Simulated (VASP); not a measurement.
Computed with PBE GGA with D4 dispersion, VASP's PBE PAW potentials (set 64) (plane waves; VASP).

A VASP calculation is set up with these files.

File KPOINTS:
```
kpoints
0
G
  8 8 2
```

**INCAR**
```
GGA=PE   # PBE
SYSTEM=MoSe2
NELM=100   # most electronic steps
IBRION=2   # conjugate gradients
SIGMA=0.05
LMAXMIX=4   # l cut-off of mixed one-centre charges
ENCUT=520
PREC=Accurate
LREAL=.False.   # projection in real space or not
ALGO=Normal   # blocked Davidson
ISIF=4   # ions and shape, fixed volume
NSW=30   # most ionic steps
LASPH=.True.
LWAVE=.False.
ISMEAR=0
EDIFF=1E-7
EDIFFG=-0.01
IVDW=13
LCHARG=.False.
```

### POSCAR
```
MoSe2
1
    1.6079873710    -2.7851162348     0.0000000000
    1.6079873710     2.7851162348     0.0000000000
    0.0000000000     0.0000000000    12.5543281680
Mo Se
2 4
Direct
  0.3333330000   0.6666670000   0.2500000000
  0.6666670000   0.3333330000   0.7500000000
  0.3333330000   0.6666670000   0.8807117970
  0.6666670000   0.3333330000   0.3807117970
  0.6666670000   0.3333330000   0.1192882030
  0.3333330000   0.6666670000   0.6192882030
```

POTCAR, in this order: Mo_sv Se (PBE.64 set). Program: vasp_std.

The resulting files:

File OSZICAR:
```
       N       E                     dE             d eps       ncg     rms          rms(c)
DAV:   1     0.457019576321E+03    0.45702E+03   -0.29391E+04  1408   0.158E+03
DAV:   2    -0.130915803325E+02   -0.47011E+03   -0.45845E+03  1518   0.391E+02
DAV:   3    -0.406142143646E+02   -0.27523E+02   -0.26889E+02  1621   0.781E+01
DAV:   4    -0.411946992333E+02   -0.58048E+00   -0.57877E+00  1493   0.108E+01
DAV:   5    -0.412061629609E+02   -0.11464E-01   -0.11460E-01  1619   0.143E+00    0.290E+01
DAV:   6    -0.399992651510E+02    0.12069E+01   -0.12023E+01  1394   0.187E+01    0.849E+00
DAV:   7    -0.397865846880E+02    0.21268E+00   -0.76542E+00  1405   0.127E+01    0.741E+00
DAV:   8    -0.394699207958E+02    0.31666E+00   -0.14172E+00  1571   0.625E+00    0.179E+00
DAV:   9    -0.394760126897E+02   -0.60919E-02   -0.11475E-01  1580   0.165E+00    0.976E-01
DAV:  10    -0.394720962937E+02    0.39164E-02   -0.27901E-02  1514   0.976E-01    0.106E-01
DAV:  11    -0.394722577944E+02   -0.16150E-03   -0.80935E-04  1485   0.163E-01    0.444E-02
DAV:  12    -0.394722509610E+02    0.68335E-05   -0.22000E-04  1586   0.847E-02    0.175E-02
DAV:  13    -0.394722636497E+02   -0.12689E-04   -0.29783E-05  1471   0.279E-02    0.126E-02
DAV:  14    -0.394722642330E+02   -0.58334E-06   -0.77828E-06  1638   0.139E-02    0.298E-03
DAV:  15    -0.394722641593E+02    0.73697E-07   -0.26403E-07  1231   0.258E-03
   1 F= -.42488315E+02 E0= -.42488315E+02  d E =-.424883E+02
       N       E                     dE             d eps       ncg     rms          rms(c)
DAV:   1    -0.395585734293E+02   -0.86309E-01   -0.83253E+00  1268   0.143E+01    0.254E+00
DAV:   2    -0.395686379263E+02   -0.10064E-01   -0.48533E-01  1437   0.288E+00    0.117E+00
DAV:   3    -0.395656515352E+02    0.29864E-02   -0.10876E-01  1422   0.164E+00    0.101E+00
DAV:   4    -0.395590733544E+02    0.65782E-02   -0.25397E-02  1576   0.765E-01    0.412E-01
DAV:   5    -0.395590373294E+02    0.36025E-04   -0.29036E-03  1603   0.257E-01    0.752E-02
DAV:   6    -0.395589540478E+02    0.83282E-04   -0.35343E-04  1503   0.103E-01    0.390E-02
DAV:   7    -0.395589494502E+02    0.45975E-05   -0.55458E-05  1521   0.336E-02    0.127E-02
DAV:   8    -0.395589487267E+02    0.72358E-06   -0.46780E-06  1567   0.121E-02    0.564E-03
DAV:   9    -0.395589487765E+02   -0.49862E-07   -0.43199E-07  1252   0.308E-03
   2 F= -.42574554E+02 E0= -.42574554E+02  d E =-.862391E-01
       N       E                     dE             d eps       ncg     rms          rms(c)
DAV:   1    -0.395604189375E+02   -0.14702E-02   -0.12513E-01  1268   0.174E+00    0.313E-01
DAV:   2    -0.395605855946E+02   -0.16666E-03   -0.66383E-03  1444   0.341E-01    0.132E-01
DAV:   3    -0.395605355410E+02    0.50054E-04   -0.10769E-03  1446   0.168E-01    0.109E-01
DAV:   4    -0.395604723000E+02    0.63241E-04   -0.27202E-04  1544   0.794E-02    0.494E-02
DAV:   5    -0.395604755529E+02   -0.32529E-05   -0.24673E-05  1479   0.259E-02    0.937E-03
DAV:   6    -0.395604738114E+02    0.17415E-05   -0.47245E-06  1499   0.123E-02    0.339E-03
DAV:   7    -0.395604740319E+02   -0.22053E-06   -0.46257E-07  1333   0.290E-03    0.120E-03
DAV:   8    -0.395604740705E+02   -0.38551E-07   -0.35774E-08   844   0.127E-03
   3 F= -.42576146E+02 E0= -.42576146E+02  d E =-.878307E-01
       N       E                     dE             d eps       ncg     rms          rms(c)
DAV:   1    -0.396704118370E+02   -0.10994E+00   -0.49199E+00  1256   0.142E+01    0.185E+00
DAV:   2    -0.396081539303E+02    0.62258E-01   -0.41802E-01  1491   0.336E+00    0.106E+00
DAV:   3    -0.395925707738E+02    0.15583E-01   -0.71870E-02  1424   0.144E+00    0.417E-01
DAV:   4    -0.395875353641E+02    0.50354E-02   -0.21864E-02  1466   0.749E-01    0.196E-01
DAV:   5    -0.395873470806E+02    0.18828E-03   -0.18011E-03  1451   0.202E-01    0.502E-02
DAV:   6    -0.395873408075E+02    0.62730E-05   -0.20049E-04  1531   0.668E-02    0.264E-02
DAV:   7    -0.395873435675E+02   -0.27600E-05   -0.13164E-05  1453   0.211E-02    0.101E-02
DAV:   8    -0.395873435180E+02    0.49502E-07   -0.34352E-06  1490   0.929E-03    0.193E-03
DAV:   9    -0.395873435616E+02   -0.43574E-07   -0.33250E-07  1158   0.329E-03
   4 F= -.42603220E+02 E0= -.42603220E+02  d E =-.270741E-01
       N       E                     dE             d eps       ncg     rms          rms(c)
DAV:   1    -0.396331625022E+02   -0.45819E-01   -0.23496E+00  1256   0.980E+00    0.128E+00
DAV:   2    -0.396037237096E+02    0.29439E-01   -0.19895E-01  1491   0.231E+00    0.731E-01
DAV:   3    -0.395962920989E+02    0.74316E-02   -0.34014E-02  1432   0.992E-01    0.288E-01
DAV:   4    -0.395939082090E+02    0.23839E-02   -0.10243E-02  1488   0.515E-01    0.136E-01
DAV:   5    -0.395938146812E+02    0.93528E-04   -0.84805E-04  1445   0.139E-01    0.331E-02
DAV:   6    -0.395938123803E+02    0.23010E-05   -0.92758E-05  1537   0.455E-02    0.176E-02
DAV:   7    -0.395938133312E+02   -0.95094E-06   -0.63235E-06  1426   0.145E-02    0.633E-03
DAV:   8    -0.395938133404E+02   -0.92305E-08   -0.14402E-06  1330   0.608E-03    0.124E-03
DAV:   9    -0.395938133584E+02   -0.17930E-07   -0.12731E-07   882   0.221E-03
   5 F= -.42609965E+02 E0= -.42609965E+02  d E =-.338187E-01
       N       E                     dE             d eps       ncg     rms          rms(c)
DAV:   1    -0.395948428075E+02   -0.10295E-02   -0.55359E-02  1248   0.151E+00    0.199E-01
DAV:   2    -0.395941485921E+02    0.69422E-03   -0.47593E-03  1484   0.358E-01    0.113E-01
DAV:   3    -0.395939715151E+02    0.17708E-03   -0.81474E-04  1446   0.153E-01    0.444E-02
DAV:   4    -0.395939148533E+02    0.56662E-04   -0.24061E-04  1489   0.789E-02    0.215E-02
DAV:   5    -0.395939121324E+02    0.27208E-05   -0.19670E-05  1473   0.213E-02    0.484E-03
DAV:   6    -0.395939120759E+02    0.56481E-07   -0.21976E-06  1474   0.706E-03    0.257E-03
DAV:   7    -0.395939119967E+02    0.79290E-07   -0.14444E-07   942   0.229E-03
   6 F= -.42610105E+02 E0= -.42610105E+02  d E =-.339587E-01
       N       E                     dE             d eps       ncg     rms          rms(c)
DAV:   1    -0.395940123397E+02   -0.10026E-03   -0.64005E-03  1262   0.512E-01    0.677E-02
DAV:   2    -0.395939332280E+02    0.79112E-04   -0.55389E-04  1470   0.122E-01    0.386E-02
DAV:   3    -0.395939121126E+02    0.21115E-04   -0.94525E-05  1415   0.521E-02    0.151E-02
DAV:   4    -0.395939055960E+02    0.65165E-05   -0.27613E-05  1451   0.268E-02    0.742E-03
DAV:   5    -0.395939055049E+02    0.91088E-07   -0.22690E-06  1290   0.724E-03    0.171E-03
DAV:   6    -0.395939054905E+02    0.14435E-07   -0.25783E-07  1069   0.273E-03
   7 F= -.42610087E+02 E0= -.42610087E+02  d E =-.339408E-01
       N       E                     dE             d eps       ncg     rms          rms(c)
DAV:   1    -0.395939305388E+02   -0.25034E-04   -0.11782E-03  1261   0.159E-01    0.288E-02
DAV:   2    -0.395939325910E+02   -0.20522E-05   -0.60079E-05  1444   0.313E-02    0.121E-02
DAV:   3    -0.395939315944E+02    0.99661E-06   -0.72677E-06  1465   0.138E-02    0.967E-03
DAV:   4    -0.395939309830E+02    0.61139E-06   -0.20293E-06  1488   0.687E-03    0.426E-03
DAV:   5    -0.395939307393E+02    0.24374E-06   -0.15901E-07   871   0.217E-03    0.704E-04
DAV:   6    -0.395939307746E+02   -0.35302E-07   -0.32255E-08   690   0.101E-03
   8 F= -.42610107E+02 E0= -.42610107E+02  d E =-.201969E-04
```

File OUTCAR:
```
------------------------ aborting loop because EDIFF is reached ----------------------------------------
  Edisp (eV):   -3.01618
  FORCE on cell =-STRESS in cart. coord.  units (eV):
  Direction    XX          YY          ZZ          XY          YZ          ZX
  --------------------------------------------------------------------------------------
  Total       2.65746     2.65746     2.60523    -0.00000     0.00000     0.00000
  in kB      37.86406    37.86407    37.11995    -0.00000     0.00000     0.00000
  external pressure =       37.62 kB  Pullay stress =        0.00 kB
  volume of cell :      112.45
      direct lattice vectors                 reciprocal lattice vectors
     1.621128888 -2.807878143 -0.000000000     0.308427050 -0.178070406 -0.000000000
     1.621128888  2.807878143  0.000000000     0.308427050  0.178070406  0.000000000
    -0.000000000 -0.000000000 12.351611810     0.000000000 -0.000000000  0.080961094
  FREE ENERGIE OF THE ION-ELECTRON SYSTEM (eV)
  ---------------------------------------------------
  free  energy   TOTEN  =       -42.6101071178 eV

  energy  without entropy=      -42.6101071178  energy(sigma->0) =      -42.61010712

 reached required accuracy - stopping structural energy minimisation
```
(Selected blocks of OUTCAR.)

CONTCAR:
```
MoSe2
   1.00000000000000
     1.6211288883910828   -2.8078781425370103   -0.0000000000000000
     1.6211288883910828    2.8078781425370103    0.0000000000000000
    -0.0000000000000000   -0.0000000000000000   12.3516118104210548
  Mo              Se
     2     4
Direct
     0.3333330000000032    0.6666669999999968    0.2500000000000000
     0.6666669999999968    0.3333330000000032    0.7500000000000000
     0.3333330000000032    0.6666669999999968    0.8859571652975811
     0.6666669999999968    0.3333330000000032    0.3859571652975809
     0.6666669999999968    0.3333330000000032    0.1140428347024262
     0.3333330000000032    0.6666669999999968    0.6140428347024189
```

The compound is MoSe2 in the 2H layered structure. This cell is one point of a volume scan, at 0.94 of the reference volume. Symmetry was kept, so distortions that lower it aren't found.
